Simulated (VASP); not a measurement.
Level of theory: PBEsol GGA, VASP's PBE PAW potentials (set 64) (plane waves; VASP).

VASP ran on this input.

INCAR:
```
! general
SYSTEM  = GaSe
PREC    = Accurate
ENCUT   = 300   ! plane-wave cut-off (eV)
LREAL   = F
LASPH   = T

! electronic loop
EDIFF   = 1E-6
NELM    = 100   ! most electronic steps
ALGO    = Normal
LMAXMIX = 4   ! l cut-off of mixed one-centre charges

! smearing
ISMEAR  = -1   ! Fermi-Dirac
SIGMA   = 0.02   ! width (eV)

! functional
GGA     = PS   ! PBEsol

! ions
ISIF    = 2

! output
LWAVE   = F
LCHARG  = F
```

KPOINTS:
```
kpoints
0
Gamma
  3 3 1
0 0 0
```

POSCAR:
```
GaSe
3.773440
  1.0000000000   0.0000000000   0.0000000000
 -0.5000000000   0.8660254304   0.0000000000
  0.0000000000   0.0000000000   4.3781774720
Ga Se
4 4
Cart
  0.0000000000   0.0000000000   0.3236348787
  0.0000000000   0.0000000000   4.0545425933
  0.5000005000   0.2886748548   1.8656727661
  0.5000005000   0.2886748548   2.5125047059
  0.5000005000   0.2886748548   3.7484642062
  0.5000005000   0.2886748548   0.6297132658
 -0.0000005000   0.5773505756   2.8187144383
 -0.0000005000   0.5773505756   1.5594630338
```

POTCAR, in this order: Ga_d Se (PBE.64 set). Program: vasp_std.

Output of the run:

### OSZICAR
```
       N       E                     dE             d eps       ncg     rms          rms(c)
DAV:   1     0.574635438751E+03    0.57464E+03   -0.25467E+04   275   0.168E+03
DAV:   2     0.551590840655E+02   -0.51948E+03   -0.50751E+03   307   0.444E+02
DAV:   3    -0.278310116876E+02   -0.82990E+02   -0.80645E+02   314   0.149E+02
DAV:   4    -0.328272122731E+02   -0.49962E+01   -0.49631E+01   335   0.379E+01
DAV:   5    -0.329935127841E+02   -0.16630E+00   -0.16595E+00   306   0.675E+00    0.761E+00
DAV:   6    -0.323994252187E+02    0.59409E+00   -0.10093E+00   396   0.151E+01    0.462E+00
DAV:   7    -0.322762567260E+02    0.12317E+00   -0.78395E-01   317   0.450E+00    0.711E-01
DAV:   8    -0.322782246775E+02   -0.19680E-02   -0.11151E-01   300   0.333E+00    0.442E-01
DAV:   9    -0.322799914242E+02   -0.17667E-02   -0.12893E-02   327   0.886E-01    0.136E-01
DAV:  10    -0.322800226143E+02   -0.31190E-04   -0.19600E-03   388   0.247E-01    0.705E-02
DAV:  11    -0.322802174737E+02   -0.19486E-03   -0.48829E-04   303   0.862E-02    0.212E-02
DAV:  12    -0.322802440007E+02   -0.26527E-04   -0.48533E-05   356   0.517E-02    0.186E-02
DAV:  13    -0.322802573328E+02   -0.13332E-04   -0.22493E-05   279   0.199E-02    0.446E-03
DAV:  14    -0.322802578150E+02   -0.48216E-06   -0.28876E-06   252   0.133E-02
   1 F= -.32280258E+02 E0= -.32280258E+02  d E =-.496465E-10
```

**OUTCAR**
```
------------------------ aborting loop because EDIFF is reached ----------------------------------------
  FORCE on cell =-STRESS in cart. coord.  units (eV):
  Direction    XX          YY          ZZ          XY          YZ          ZX
  --------------------------------------------------------------------------------------
  Total        2.0908019      2.0908021     -1.0789387      0.0000000      0.0000000     -0.0000000
  in kB       16.4432297     16.4432307     -8.4853745      0.0000000      0.0000000     -0.0000000
  external PRESSURE =       8.1336953 kB  Pullay stress =       0.0000000 kB
  volume of cell :      203.72
      direct lattice vectors                 reciprocal lattice vectors
     3.773440000  0.000000000  0.000000000     0.265010176  0.153003692  0.000000000
    -1.886720000  3.267895000  0.000000000     0.000000000  0.306007384  0.000000000
     0.000000000  0.000000000 16.520790000     0.000000000  0.000000000  0.060529793
 POSITION                                       TOTAL-FORCE (eV/Angst)
 -----------------------------------------------------------------------------------
      0.00000      0.00000      1.22122         0.000000      0.000000     -0.100901
      0.00000      0.00000     15.29957        -0.000000      0.000000      0.100901
      1.88672      1.08930      7.04000         0.000000      0.000000      0.094059
      1.88672      1.08930      9.48079        -0.000000      0.000000     -0.094059
      1.88672      1.08930     14.14460        -0.000000     -0.000000      0.009538
      1.88672      1.08930      2.37619        -0.000000     -0.000000     -0.009538
     -0.00000      2.17860     10.63625         0.000000     -0.000000     -0.015115
     -0.00000      2.17860      5.88454        -0.000000     -0.000000      0.015115
 -----------------------------------------------------------------------------------
    total drift:                               -0.001367      0.000783      0.000000
  FREE ENERGIE OF THE ION-ELECTRON SYSTEM (eV)
  ---------------------------------------------------
  free  energy   TOTEN  =       -32.2802578150 eV

  energy  without entropy=      -32.2802578149  energy(sigma->0) =      -32.28025781
```
(Selected blocks of OUTCAR.)

At this cut-off the stress carries a Pulay error, which pulls relaxed volumes low.

The structure comes from a computed database's GaSe entry (P-6m2); how it stands against other phases isn't given here. The cell was not relaxed at this level. The k-mesh is coarse (spacing up to 0.64 per Å, 2π included), so the numbers may not be converged in it. The run is one of a series of settings (KPOINTS 3×3×1 Γ-centred mesh against the base run), some of them coarse on purpose.
